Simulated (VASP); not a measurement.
All values below come from r2SCAN meta-GGA, VASP's PBE PAW potentials (set 64) (plane waves; VASP).

The input files of a VASP run:

### KPOINTS
```
Automatic mesh
0
G
5 8 1
```

**POSCAR**
```
BN(100) slab
1
    4.2118364887     0.0000000000     0.0000000000
    0.0000000000     2.5464430585     0.0000000000
    0.0000000000     0.0000000000    26.0054988061
B N
10 10
Direct
  0.0296960885   0.0000000000   0.6753340696
  0.4935360018   0.5000000000   0.6601760228
  0.0052214164   0.5000000000   0.5979529878
  0.4978780612   0.0000000000   0.5712271716
  0.0006195190   0.0000000000   0.5140126330
  0.5006195190   0.5000000000   0.4859873670
  0.9978780612   0.5000000000   0.4287728284
  0.5052214164   0.0000000000   0.4020470122
  0.9935360018   0.0000000000   0.3398239772
  0.5296960885   0.5000000000   0.3246659304
  0.3571320196   0.0000000000   0.6819622971
  0.8680611031   0.5000000000   0.6593567947
  0.3739581461   0.5000000000   0.5985513464
  0.8742149488   0.0000000000   0.5713818777
  0.3746826954   0.0000000000   0.5138139313
  0.8746826954   0.5000000000   0.4861860687
  0.3742149488   0.5000000000   0.4286181223
  0.8739581461   0.0000000000   0.4014486536
  0.3680611031   0.0000000000   0.3406432053
  0.8571320196   0.5000000000   0.3180377029
```

INCAR:
```
ENCUT  =  450   ! plane-wave cut-off (eV)
METAGGA  =  R2SCAN
ALGO  =  Normal
LVHAR  =  .TRUE.
DIPOL  =  0.5 0.5 0.5
NELMIN  =  4
LORBIT  =  11   ! lm-projected
SIGMA  =  0.05
EDIFF  =  1E-6
IDIPOL  =  3
NELM  =  100
ISMEAR  =  0   ! Gaussian
LASPH  =  .TRUE.   ! aspherical one-centre terms
LCHARG  =  .FALSE.
LREAL  =  Auto   ! projection in real space or not
LWAVE  =  .FALSE.
LDIPOL  =  .TRUE.
LMIXTAU  =  .TRUE.
PREC  =  Normal
SYSTEM  =  BN(100) slab
```

POTCAR, in this order: B N (PBE.64 set). Program: vasp_std. Read from the step before: WAVECAR.

The resulting files:

OSZICAR:
```
       N       E                     dE             d eps       ncg     rms          rms(c)
DAV:   1    -0.188430186522E+03   -0.18843E+03   -0.21591E-06  1122   0.980E-03    0.357E-04
DAV:   2    -0.188430195932E+03   -0.94108E-05   -0.28236E-07  1032   0.437E-03    0.185E-04
DAV:   3    -0.188430194094E+03    0.18383E-05   -0.38208E-07   973   0.485E-03    0.111E-04
DAV:   4    -0.188430188145E+03    0.59497E-05   -0.47927E-07  1050   0.539E-03    0.100E-04
DAV:   5    -0.188430192439E+03   -0.42947E-05   -0.24794E-07   930   0.398E-03    0.689E-05
DAV:   6    -0.188430189631E+03    0.28078E-05   -0.11644E-07   936   0.246E-03    0.420E-05
DAV:   7    -0.188430194138E+03   -0.45061E-05   -0.13698E-07   936   0.294E-03    0.327E-05
DAV:   8    -0.188430189668E+03    0.44698E-05   -0.10159E-07   930   0.246E-03    0.375E-05
DAV:   9    -0.188430194638E+03   -0.49704E-05   -0.58039E-08   928   0.168E-03    0.402E-05
DAV:  10    -0.188430193843E+03    0.79549E-06   -0.17134E-08   927   0.109E-03
   1 F= -.18843019E+03 E0= -.18843019E+03  d E =-.132972E-11
```

**OUTCAR**
```
------------------------ aborting loop because EDIFF is reached ----------------------------------------
  FORCE on cell =-STRESS in cart. coord.  units (eV):
  Direction    XX          YY          ZZ          XY          YZ          ZX
  --------------------------------------------------------------------------------------
  Total       -1.2143344     -1.6245342     -2.1718090      0.0000000      0.0000000      0.0000000
  in kB       -6.9755463     -9.3318723    -12.4756032      0.0000000      0.0000000      0.0000000
  external PRESSURE =      -9.5943406 kB  Pullay stress =       0.0000000 kB
  volume of cell :      278.91
      direct lattice vectors                 reciprocal lattice vectors
     4.211836489  0.000000000  0.000000000     0.237426121  0.000000000  0.000000000
     0.000000000  2.546443058  0.000000000     0.000000000  0.392704638  0.000000000
     0.000000000  0.000000000 26.005498806     0.000000000  0.000000000  0.038453406
 POSITION                                       TOTAL-FORCE (eV/Angst)
 -----------------------------------------------------------------------------------
      0.12508      0.00000     17.56240         0.007464      0.000000      0.008203
      2.07869      1.27322     17.16821        -0.004202      0.000000     -0.019730
      0.02199      1.27322     15.55007         0.001460      0.000000      0.004760
      2.09698      0.00000     14.85505        -0.000756      0.000000     -0.020407
      0.00261      0.00000     13.36715        -0.000162      0.000000     -0.005009
      2.10853      1.27322     12.63834        -0.000162      0.000000      0.005009
      4.20290      1.27322     11.15045        -0.000756      0.000000      0.020407
      2.12791      0.00000     10.45543         0.001460      0.000000     -0.004760
      4.18461      0.00000      8.83729        -0.004202      0.000000      0.019730
      2.23099      1.27322      8.44310         0.007464      0.000000     -0.008203
      1.50418      0.00000     17.73477         0.001838      0.000000     -0.005277
      3.65613      1.27322     17.14690        -0.011059      0.000000      0.004051
      1.57505      1.27322     15.56563         0.011836      0.000000     -0.018166
      3.68205      0.00000     14.85907        -0.001146      0.000000      0.000909
      1.57810      0.00000     13.36199        -0.005273      0.000000     -0.003008
      3.68402      1.27322     12.64351        -0.005273      0.000000      0.003008
      1.57613      1.27322     11.14643        -0.001146      0.000000     -0.000909
      3.68097      0.00000     10.43987         0.011836      0.000000      0.018166
      1.55021      0.00000      8.85860        -0.011059      0.000000     -0.004051
      3.61010      1.27322      8.27073         0.001838      0.000000      0.005277
 -----------------------------------------------------------------------------------
    total drift:                                0.006901     -0.000000     -0.000009
  FREE ENERGIE OF THE ION-ELECTRON SYSTEM (eV)
  ---------------------------------------------------
  free  energy   TOTEN  =      -188.4301938426 eV

  energy  without entropy=     -188.4301938426  energy(sigma->0) =     -188.43019384

 total charge

# of ion       s       p       d       tot
------------------------------------------
    1        0.743   1.386   0.000   2.129
    2        0.680   1.317   0.000   1.997
    3        0.676   1.295   0.000   1.972
    4        0.681   1.335   0.000   2.016
    5        0.679   1.327   0.000   2.006
    6        0.679   1.327   0.000   2.006
    7        0.681   1.335   0.000   2.016
    8        0.676   1.295   0.000   1.972
    9        0.680   1.317   0.000   1.997
   10        0.743   1.386   0.000   2.129
   11        1.247   2.775   0.000   4.022
   12        1.238   2.744   0.000   3.981
   13        1.237   2.749   0.000   3.986
   14        1.235   2.760   0.000   3.995
   15        1.235   2.764   0.000   3.999
   16        1.235   2.764   0.000   3.999
   17        1.235   2.760   0.000   3.995
   18        1.237   2.749   0.000   3.986
   19        1.238   2.744   0.000   3.981
   20        1.247   2.775   0.000   4.022
--------------------------------------------------
tot         19.300  40.906   0.000  60.206
```
(Selected blocks of OUTCAR.)

**OUTCAR**
```
 val. band max:       -0.8077532952   @ k =   0.0000   0.0000   0.0000

 cond. band min:       3.6344468752   @ k =   0.4000   0.5000   0.0000


 Fermi energy:        -0.5835040987

 k-point     1 :       0.0000    0.0000    0.0000
  band No.  band energies     occupation
      1     -21.9150      2.00000
      2     -21.3222      2.00000
      3     -20.4832      2.00000
      4     -19.4260      2.00000
      5     -18.3024      2.00000
      6     -17.7271      2.00000
      7     -17.2841      2.00000
      8     -16.7570      2.00000
      9     -16.1417      2.00000
     10     -15.9768      2.00000
     11     -11.7697      2.00000
     12     -11.1920      2.00000
     13     -10.4126      2.00000
     14     -10.2595      2.00000
     15      -9.4208      2.00000
     16      -8.9170      2.00000
     17      -8.3111      2.00000
     18      -7.6573      2.00000
     19      -6.9466      2.00000
     20      -5.8765      2.00000
     21      -5.6498      2.00000
     22      -5.6308      2.00000
     23      -5.0645      2.00000
     24      -4.7585      2.00000
     25      -4.3071      2.00000
     26      -4.2849      2.00000
     27      -3.6190      2.00000
     28      -3.4069      2.00000
     29      -3.2656      2.00000
     30      -2.7620      2.00000
     31      -2.4876      2.00000
     32      -2.3828      2.00000
     33      -2.1082      2.00000
     34      -1.9027      2.00000
     35      -1.7339      2.00000
     36      -1.4285      2.00000
     37      -1.3777      2.00000
     38      -1.0919      2.00000
     39      -0.8880      2.00000
     40      -0.8078      2.00000
     41       5.0828      0.00000
     42       5.1559      0.00000
     43       5.9549      0.00000
     44       6.2137      0.00000
     45       6.4940      0.00000
     46       6.5360      0.00000
     47       7.0686      0.00000
     48       7.3900      0.00000
     49       7.5627      0.00000
     50       7.7559      0.00000
     51       8.0967      0.00000
...
```

At this cut-off the stress carries a Pulay error, which pulls relaxed volumes low.

The cell is a thin slab with vacuum, built from BN (wurtzite, a metastable high-pressure form): (100) face.
